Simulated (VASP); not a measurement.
Output of a VASP run:

File OSZICAR:
```
       N       E                     dE             d eps       ncg     rms          rms(c)
DAV:   1     0.176947468238E+02    0.17695E+02   -0.35509E+03  2376   0.886E+02
DAV:   2    -0.594663437611E+01   -0.23641E+02   -0.22042E+02  2282   0.134E+02
DAV:   3    -0.631411702149E+01   -0.36748E+00   -0.36624E+00  2536   0.198E+01
DAV:   4    -0.631634381566E+01   -0.22268E-02   -0.22265E-02  2370   0.143E+00
DAV:   5    -0.631638816363E+01   -0.44348E-04   -0.44347E-04  2510   0.182E-01    0.111E+01
DAV:   6    -0.583059351178E+01    0.48579E+00   -0.14758E+01  2462   0.573E+01    0.611E+00
DAV:   7    -0.550000965244E+01    0.33058E+00   -0.28356E+00  2456   0.224E+01    0.183E+00
DAV:   8    -0.548619577469E+01    0.13814E-01   -0.21964E-02  2532   0.137E+00    0.961E-01
DAV:   9    -0.548338773057E+01    0.28080E-02   -0.16297E-03  3020   0.342E-01    0.341E-01
DAV:  10    -0.548255823502E+01    0.82950E-03   -0.12411E-03  2626   0.270E-01    0.463E-02
DAV:  11    -0.548256775505E+01   -0.95200E-05   -0.17160E-05  2666   0.339E-02    0.267E-02
DAV:  12    -0.548256846502E+01   -0.70997E-06   -0.98547E-07  1466   0.889E-03
   1 F= -.54825685E+01 E0= -.54816462E+01  d E =-.184455E-02  mag=     0.5707
```

### OUTCAR
```
------------------------ aborting loop because EDIFF is reached ----------------------------------------
  FORCE on cell =-STRESS in cart. coord.  units (eV):
  Direction    XX          YY          ZZ          XY          YZ          ZX
  --------------------------------------------------------------------------------------
  Total        0.0542091      0.0542091      0.0542091     -0.0000000      0.0000000      0.0000000
  in kB        8.0344836      8.0344836      8.0344836     -0.0000000      0.0000000      0.0000000
  external PRESSURE =       8.0344836 kB  Pullay stress =       0.0000000 kB
  volume of cell :       10.81
      direct lattice vectors                 reciprocal lattice vectors
     0.000000000  1.754951000  1.754951000    -0.284908240  0.284908240  0.284908240
     1.754951000  0.000000000  1.754951000     0.284908240 -0.284908240  0.284908240
     1.754951000  1.754951000  0.000000000     0.284908240  0.284908240 -0.284908240
 POSITION                                       TOTAL-FORCE (eV/Angst)
 -----------------------------------------------------------------------------------
      0.00000      0.00000      0.00000         0.000000      0.000000     -0.000000
 -----------------------------------------------------------------------------------
    total drift:                               -0.000000     -0.000000      0.000000
  FREE ENERGIE OF THE ION-ELECTRON SYSTEM (eV)
  ---------------------------------------------------
  free  energy   TOTEN  =        -5.4825684650 eV

  energy  without entropy=       -5.4807239141  energy(sigma->0) =       -5.48164619

 total charge

# of ion       s       p       d       tot
------------------------------------------
    1        0.499   0.504   8.308   9.311

 magnetization (x)

# of ion       s       p       d       tot
------------------------------------------
    1       -0.008  -0.027   0.618   0.584
```
(Selected blocks of OUTCAR.)

POSCAR:
```
Ni
1
    0.0000000000     1.7549510000     1.7549510000
    1.7549510000     0.0000000000     1.7549510000
    1.7549510000     1.7549510000     0.0000000000
Ni
1
Direct
  0.0000000000   0.0000000000   0.0000000000
```

Reconstruct the remaining input files.

One answer among several that fit: the input of the run itself, PBE GGA, plane waves, VASP's PBE PAW potentials (set 64).

**INCAR**
```
SYSTEM = Ni
PREC = Accurate
ENCUT = 300
EDIFF = 1E-6
NELM = 100
ALGO = Normal
LREAL = .FALSE.
LASPH = .TRUE.
ISMEAR = 0
SIGMA = 0.05
GGA = PE
LMAXMIX = 4
LWAVE = .FALSE.
LCHARG = .FALSE.
ISIF = 2
ISPIN = 2
LORBIT = 11
```

**KPOINTS**
```
Automatic mesh
0
Gamma
11 11 11
0 0 0
```

POTCAR, in this order: Ni (PBE.64 set). Program: vasp_std. The INCAR's line for the spin-polarised start is left out here.

At this cut-off the stress carries a Pulay error, which pulls relaxed volumes low. The run has a spin-polarised start.

The structure comes from a computed database's Ni entry; how it stands against other phases isn't given here. The cell was not relaxed at this level.
